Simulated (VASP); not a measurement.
Method: optB86b-vdW, VASP's PBE PAW potentials (set 64) (plane waves; VASP).

The input files of a VASP run:

File POSCAR:
```
Ir
1
    0.0000000000     1.9300401086     1.9300401086
    1.9300401086     0.0000000000     1.9300401086
    1.9300401086     1.9300401086    -0.0000000000
Ir
1
Direct
  0.0000000000   0.0000000000   0.0000000000
```

### KPOINTS
```
k-points along high-symmetry lines
15
Line-mode
Reciprocal
  0.000000   0.000000   0.000000 ! GAMMA
  0.500000   0.000000   0.500000 ! X

  0.500000   0.000000   0.500000 ! X
  0.625000   0.250000   0.625000 ! U

  0.375000   0.375000   0.750000 ! K
  0.000000   0.000000   0.000000 ! GAMMA

  0.000000   0.000000   0.000000 ! GAMMA
  0.500000   0.500000   0.500000 ! L

  0.500000   0.500000   0.500000 ! L
  0.500000   0.250000   0.750000 ! W

  0.500000   0.250000   0.750000 ! W
  0.500000   0.000000   0.500000 ! X
```

**INCAR**
```
SYSTEM = Ir
PREC = Accurate; ENCUT = 520; LREAL = .False.
LASPH = .True.; ICHARG = 11
EDIFF = 1E-7; NELM = 100; ALGO = Normal
LMAXMIX = 6
ISMEAR = 0; SIGMA = 0.05
GGA = MK; LUSE_VDW = .True.; AGGAC = 0.0
PARAM1 = 0.1234; PARAM2 = 1.0
LWAVE = .False.; LCHARG = .False.; LORBIT = 11
```

POTCAR, in this order: Ir (PBE.64 set). Program: vasp_std. Read from the step before: CHGCAR.

Output of the run:

OSZICAR:
```
       N       E                     dE             d eps       ncg     rms          rms(c)
DAV:   1     0.488170764200E+02    0.48817E+02   -0.44716E+03  1464   0.102E+03
DAV:   2    -0.585687144517E+01   -0.54674E+02   -0.51899E+02  1448   0.215E+02
DAV:   3    -0.653486827221E+01   -0.67800E+00   -0.67280E+00  1880   0.318E+01
DAV:   4    -0.654195418432E+01   -0.70859E-02   -0.70821E-02  1960   0.250E+00
DAV:   5    -0.654202664370E+01   -0.72459E-04   -0.72458E-04  1984   0.167E-01
DAV:   6    -0.654202795707E+01   -0.13134E-05   -0.13117E-05  2024   0.147E-02
DAV:   7    -0.654202795613E+01    0.94133E-09   -0.89771E-09  1880   0.469E-04
   1 F= -.65420280E+01 E0= -.65412134E+01  d E =-.162917E-02
```

OUTCAR:
```
 val. band max:       10.5082250383   @ k =   0.3929   0.0000   0.3929

 cond. band min:      10.5455583821   @ k =   0.5000   0.0357   0.5357



 k-point     1 :       0.0000    0.0000    0.0000
  band No.  band energies     occupation
      1      -0.8884      2.00000
      2       6.2432      2.00000
      3       6.2432      2.00000
      4       6.2432      2.00000
      5       8.8614      2.00000
      6       8.8614      2.00000
      7      24.5288      0.00000
      8      29.9428      0.00000

 k-point     2 :       0.0357    0.0000    0.0357
  band No.  band energies     occupation
      1      -0.8135      2.00000
      2       6.1861      2.00000
      3       6.2850      2.00000
      4       6.2850      2.00000
      5       8.7959      2.00000
      6       8.8834      2.00000
      7      24.6583      0.00000
      8      29.6816      0.00000

 k-point     3 :       0.0714    0.0000    0.0714
  band No.  band energies     occupation
      1      -0.5912      2.00000
      2       6.0214      2.00000
      3       6.4101      2.00000
      4       6.4101      2.00000
      5       8.6060      2.00000
      6       8.9486      2.00000
      7      25.0388      0.00000
      8      29.1347      0.00000

 k-point     4 :       0.1071    0.0000    0.1071
  band No.  band energies     occupation
      1      -0.2298      2.00000
      2       5.7664      2.00000
      3       6.6171      2.00000
      4       6.6171      2.00000
      5       8.3124      2.00000
      6       9.0549      2.00000
      7      25.6478      0.00000
      8      28.6043      0.00000

 k-point     5 :       0.1429    0.0000    0.1429
  band No.  band energies     occupation
      1       0.2551      2.00000
      2       5.4453      2.00000
      3       6.9040      2.00000
      4       6.9040      2.00000
      5       7.9500      2.00000
      6       9.1986      2.00000
      7      26.4523      0.00000
      8      28.2177      0.00000
...
```

The density is held fixed in this step, so its total energy and stress have no physical meaning. Unless said otherwise, spin-orbit coupling is left out, though it shifts the bands of the heavy elements here.

Ir is a metal: the "val. band max" and "cond. band min" printed above are only the sampled levels on either side of this run's Fermi level, and the space between them is no band gap. That Fermi level and the occupations come from filling the k-points of the path alone, so they can differ from those of the self-consistent run on a uniform mesh, which is where the Fermi level should be taken from.

The crystal is Ir in the fcc structure. It was relaxed first.
